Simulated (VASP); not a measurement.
# RuF2 (Fm-3m) in VASP: further runs, part 2 of 2

VASP 6.6.1. The steps go on from the part before.

### Step 4. Single point, LDA+U, collinear spin, ferrimagnetic start

This run uses another cell than the first one: it holds 6 atoms, not 3.

The input, INCAR:

```
PREC = Accurate
ENCUT = 520
EDIFF = 1E-6
ISMEAR = 0
SIGMA = 0.05
LREAL = False
LASPH = True
NELM = 60
ALGO = Fast
ISIF = 2
LWAVE = False
LCHARG = True
ISPIN = 2
MAGMOM = 1 -0.5 0 0 0 0
LORBIT = 11
LMAXMIX = 4
LDAU = True
LDAUTYPE = 2
LDAUL = 2 -1
LDAUU = 3 0
LDAUJ = 0 0
LDAUPRINT = 1
GGA = CA
LELF = True
LVHAR = True
```

The input, KPOINTS:

```
regular mesh
0
Gamma
  7 7 7
```

The input, POSCAR:

```
RuF2
1.0
    2.4087449400      2.4087449400      4.8174898800
    2.4087449400     -2.4087449400      0.0000000000
    2.4087449400      2.4087449400      0.0000000000
Ru F
2 4
Direct
    0.0000000000      0.0000000000      0.0000000000
    0.5000000000      0.5000000000      0.0000000000
    0.2500000000      0.0000000000      0.2500000000
    0.7500000000      0.5000000000      0.2500000000
    0.7500000000      0.0000000000      0.7500000000
    0.2500000000      0.5000000000      0.7500000000
```

Potentials or basis: VASP PAW LDA potentials, release 64 (Ru_pv, F).

Run with:

```sh
> cat potpaw_LDA.64/Ru_pv/POTCAR potpaw_LDA.64/F/POTCAR > POTCAR
> mpirun -np 1 vasp_std > vasp.out
```

OUTCAR:

```text
PREC = Accurate
   ENCUT = 520
   EDIFF = 1E-6
   ISMEAR = 0
   LREAL = False
   LASPH = True
   NELM = 60
   ISIF = 2
   ISPIN = 2
   LORBIT = 11
   GGA = CA

 ion  position               nearest neighbor table
   1  0.000  0.000  0.000-   5 2.09   3 2.09   4 2.09   5 2.09   6 2.09   3 2.09   4 2.09   6 2.09

   2  0.500  0.500  0.000-   6 2.09   3 2.09   4 2.09   5 2.09   6 2.09   4 2.09   3 2.09   5 2.09

   3  0.250  0.000  0.250-   1 2.09   1 2.09   2 2.09   2 2.09
   4  0.750  0.500  0.250-   2 2.09   1 2.09   2 2.09   1 2.09
   5  0.750  0.000  0.750-   1 2.09   2 2.09   1 2.09   2 2.09
   6  0.250  0.500  0.750-   1 2.09   2 2.09   2 2.09   1 2.09

  LATTYP: Found a simple tetragonal cell.
 ALAT       =     3.4064797624
 C/A-ratio  =     1.4142135624

  Lattice vectors:

 A1 = (   2.4087449400,  -2.4087449400,   0.0000000000)
 A2 = (   2.4087449400,   2.4087449400,   0.0000000000)
 A3 = (   0.0000000000,   0.0000000000,   4.8174898800)

Analysis of symmetry for initial positions (statically):
=====================================================================
 Subroutine PRICEL returns following result:

  LATTYP: Found a face centered cubic cell.
 ALAT       =     4.8174898800

  Lattice vectors:

 A1 = (   2.4087449400,   0.0000000000,   2.4087449400)
 A2 = (   2.4087449400,   2.4087449400,   0.0000000000)
 A3 = (   0.0000000000,   2.4087449400,   2.4087449400)

   2 primitive cells build up your supercell.

 Routine SETGRP: Setting up the symmetry group for a
 simple tetragonal supercell.

 Subroutine GETGRP returns: Found 16 space group operations
 (whereof 16 operations were pure point group operations)
 out of a pool of 16 trial point group operations.

The static configuration has the point symmetry D_4h.

Analysis of symmetry for dynamics (positions and initial velocities):
[... 261 lines left out ...]
  ---------------------------------------------------
  free energy    TOTEN  =       -28.43326383 eV

  energy without entropy =      -28.42949218  energy(sigma->0) =      -28.43137801

 E-fermi :   9.2516     XC(G=0): -13.2664

 val. band max:        9.2443558501   @ k =  -0.0000   0.4286   0.2857
 cond. band min:       9.2738456075   @ k =  -0.2857   0.2857   0.2857
 fundamental gap:      0.0294897574
 Fermi energy:         9.2516456634

 spin component 1

 k-point     1 :       0.0000    0.0000    0.0000
  band No.  band energies     occupation
      1     -34.0173      1.00000
      2     -33.7061      1.00000
      3     -33.7061      1.00000
      4     -32.9545      1.00000
      5     -32.4367      1.00000
      6     -32.4367      1.00000
[... 1721 lines left out ...]
     32      12.0983      0.00000
     33      14.9002      0.00000

 [... further k-points ...]

------------------------ aborting loop because EDIFF is reached ----------------------------------------

  FORCE on cell =-STRESS in cart. coord.  units (eV):
  Direction    XX          YY          ZZ          XY          YZ          ZX
  --------------------------------------------------------------------------------------
  -------------------------------------------------------------------------------------
  Total       17.0145889     17.0145889     18.7150658      0.0000000     -0.0000000      0.0000000
  in kB      487.6403175    487.6403175    536.3762044      0.0000000     -0.0000000      0.0000000
  external PRESSURE =     503.8856132 kB  Pullay stress =       0.0000000 kB

 VOLUME and BASIS-vectors are now :
 -----------------------------------------------------------------------------
  energy-cutoff  :      520.00
  volume of cell :       55.90
      direct lattice vectors                 reciprocal lattice vectors
     2.408744940  2.408744940  4.817489880     0.000000000  0.000000000  0.207576980
     2.408744940 -2.408744940  0.000000000     0.207576980 -0.207576980  0.000000000
     2.408744940  2.408744940  0.000000000     0.207576980  0.207576980 -0.207576980

 POSITION                                       TOTAL-FORCE (eV/Angst)
 -----------------------------------------------------------------------------------
      0.00000      0.00000      0.00000        -0.000000      0.000000      0.000000
      2.40874      0.00000      2.40874        -0.000000      0.000000      0.000000
      1.20437      1.20437      1.20437        -0.000000     -0.000000     -0.000120
      3.61312      1.20437      3.61312         0.000000      0.000000      0.000120
      3.61312      3.61312      3.61312         0.000000      0.000000      0.000120
      3.61312      1.20437      1.20437        -0.000000     -0.000000     -0.000120
 -----------------------------------------------------------------------------------
    total drift:                                0.000000      0.000000      0.000000

  FREE ENERGIE OF THE ION-ELECTRON SYSTEM (eV)
  ---------------------------------------------------
  free  energy   TOTEN  =       -28.4332638310 eV

  energy  without entropy=      -28.4294921797  energy(sigma->0) =      -28.43137801

 total charge

# of ion       s       p       d       tot
------------------------------------------
    1        0.219   6.196   6.130  12.544
    2        0.219   6.196   6.130  12.544
    3        1.747   4.365   0.000   6.112
    4        1.747   4.365   0.000   6.112
    5        1.747   4.365   0.000   6.112
    6        1.747   4.365   0.000   6.112
--------------------------------------------------
tot          7.427  29.851  12.260  49.537

 magnetization (x)

# of ion       s       p       d       tot
------------------------------------------
    1        0.004   0.005   1.676   1.686
    2       -0.004  -0.005  -1.676  -1.686
    3       -0.000  -0.000   0.000  -0.000
    4       -0.000  -0.000   0.000  -0.000
    5       -0.000  -0.000   0.000  -0.000
    6       -0.000  -0.000   0.000  -0.000
--------------------------------------------------
tot         -0.000  -0.000  -0.000  -0.000
```

Run time: 3.4 min. Hardware: 1 thread of Intel Xeon Platinum 8259CL at 2.50GHz (Skylake/Cascade Lake), shared host; peak memory 0.24 GiB.

The run converged, but a check on its numbers failed (symmetry, net force, bounds or a known fault of this set-up), so they aren't taken as properties of the crystal.

Caveat: the pressure on the cell as given is tens of GPa; the result breaks the symmetry of the cell.

### Step 5. Single point, LDA+U, collinear spin, random start

The input, INCAR:

```
SYSTEM = RuF2
PREC     = Accurate       ! precision mode
ENCUT    = 520            ! plane-wave cutoff, eV
EDIFF    = 1E-6           ! SCF threshold, eV
ISMEAR   = 0              ! smearing method
SIGMA    = 0.05           ! smearing width, eV
LREAL    = .False.        ! projectors in reciprocal space
LASPH    = .True.         ! aspherical terms in the spheres
NELM     = 60             ! most SCF steps
ALGO     = Fast           ! electronic algorithm
ISIF     = 2              ! what is computed and relaxed
LWAVE    = .False.        ! write WAVECAR
LCHARG   = .True.         ! write CHGCAR
ISPIN    = 2              ! spin polarisation
MAGMOM   = -0.05 0 0      ! initial moments
LORBIT   = 11             ! projections on sites
LMAXMIX  = 4              ! l up to which the mixer works
LDAU     = .True.         ! DFT+U
LDAUTYPE = 2            
LDAUL    = 2 -1           ! shell
LDAUU    = 3 0            ! U, eV
LDAUJ    = 0 0          
LDAUPRINT= 1            
LELF     = .True.         ! ELF
LVHAR    = .True.
```

The input, KPOINTS:

```
Automatic mesh
0
Gamma
  7 7 7
  0 0 0
```

The input, POSCAR:

```
RuF2
1.0
    0.0000000000      2.4087449400      2.4087449400
    2.4087449400      0.0000000000      2.4087449400
    2.4087449400      2.4087449400      0.0000000000
Ru F
1 2
Direct
    0.0000000000      0.0000000000      0.0000000000
    0.2500000000      0.2500000000      0.2500000000
    0.7500000000      0.7500000000      0.7500000000
```

Run with:

```sh
> cat potpaw_LDA.64/Ru_pv/POTCAR potpaw_LDA.64/F/POTCAR > POTCAR
> mpirun -np 1 vasp_std > vasp.out
```

Wall time 53 s (1 thread of Intel Xeon Platinum 8259CL at 2.50GHz (Skylake/Cascade Lake), shared host); peak memory 0.15 GiB.

The run converged. Its results:

- Free energy: -13.6761 eV
- Pressure: 44.4 GPa
- Band gap on the k mesh: none (metal or under the smearing width)
- Net moment: 0.00 μB per cell
- Valence electrons inside the program's atomic spheres: Ru 12.58; F 6.09

Levels at points of the mesh, in eV from the Fermi level:
Spin up:
| k point | band 10 | band 11 | band 12 | band 13 | band 14 | band 15 | band 16 | band 17 | band 18 |
| --- | --- | --- | --- | --- | --- | --- | --- | --- | --- |
| (0.00, 0.00, 0.00) | -7.62 | -7.62 | -3.26 | -3.26 | 1.17 | 1.67 | 1.67 | 1.67 | 11.23 |
Spin down:
```
           k point  band 11  band 12  band 13  band 14  band 15  band 16  band 17  band 18
(0.00, 0.00, 0.00)    -7.62    -3.26    -3.26     1.17     1.67     1.67     1.67    11.23
```

Eigenvalues of the final occupation matrices:
| site | spin | trace | eigenvalues |
| --- | --- | --- | --- |
| site 1 d | 1 | 3.11 | 0.45 0.45 0.45 0.88 0.88 |
| site 1 d | 2 | 3.11 | 0.45 0.45 0.45 0.88 0.88 |

Caveat: the pressure on the cell as given is tens of GPa.

### Step 6. Single point, LDA+U, collinear spin, ferromagnetic start

The input, INCAR:

```
ALGO = Fast ; EDIFF = 1E-6
ENCUT = 520 ; ISIF = 2
ISMEAR = 0 ; ISPIN = 2
LASPH = T ; LCHARG = F
LDAU = T ; LDAUJ = 0 0
LDAUL = 2 -1 ; LDAUPRINT = 1
LDAUTYPE = 2 ; LDAUU = 3 0
LMAXMIX = 4 ; LORBIT = 11
LREAL = F ; LWAVE = F
MAGMOM = 1 0 0 ; NBANDS = 25
NELM = 60 ; NUPDOWN = 2
PREC = Accurate ; SIGMA = 0.05
```

The input, KPOINTS:

```
k-points
0
Gamma
  7 7 7
```

POSCAR is that of step 5.

Potentials or basis: VASP PAW LDA potentials, release 64 (Ru_pv, F).

Run with:

```sh
> cat potpaw_LDA.64/Ru_pv/POTCAR potpaw_LDA.64/F/POTCAR > POTCAR
> mpirun -np 1 vasp_std > vasp.out
```

Run time: 72 s. Hardware: 1 thread of Intel Xeon Platinum 8259CL at 2.50GHz (Skylake/Cascade Lake), shared host; peak memory 0.16 GiB.

It converged, with:

- Free energy: -14.1952 eV
- Pressure: 50.4 GPa
- Net moment: 2.00 μB per cell
- Site moments: Ru +1.80; F +0.06 μB
- Valence electrons inside the program's atomic spheres: Ru 12.54; F 6.12

Eigenvalues of the final occupation matrices:
| site | spin | trace | eigenvalues |
| --- | --- | --- | --- |
| site 1 d | 1 | 3.98 | 0.74 0.74 0.74 0.89 0.89 |
| site 1 d | 2 | 2.19 | 0.14 0.14 0.14 0.88 0.88 |

Caveat: the pressure on the cell as given is tens of GPa; the total moment is fixed, so each spin has its own Fermi level. The state reached can hang on the start; a lower one may exist.

### Step 7. Overview

| spin | fixed moment (μB) | further INCAR settings | gap on the mesh (eV) | pressure (GPa) | moment (μB) |
| --- | --- | --- | --- | --- | --- |
| collinear, ferromagnetic start | - | ALGO = Normal; EDIFF = 1e-07 | none | 50.3 | 2.00 |
| collinear, random start | - | ALGO = Fast; EDIFF = 1e-06 | none | 44.4 | 0.00 |
| collinear, ferromagnetic start | 2 | ALGO = Fast; EDIFF = 1e-06; NBANDS = 25 | - | 50.4 | 2.00 |

Alike in all rows: task single point; level LDA+U; potentials or basis VASP PAW LDA potentials, release 64 (Ru_pv, F); Ru d U = 3 eV; cell as given; k mesh 7 × 7 × 7; cutoff (eV) 520; smearing gaussian 0.05 eV.

Caveats: the pressure on the cell as given is tens of GPa; the total moment is fixed, so each spin has its own Fermi level (some runs).

Absolute energies hang on the potentials; compare differences alone.
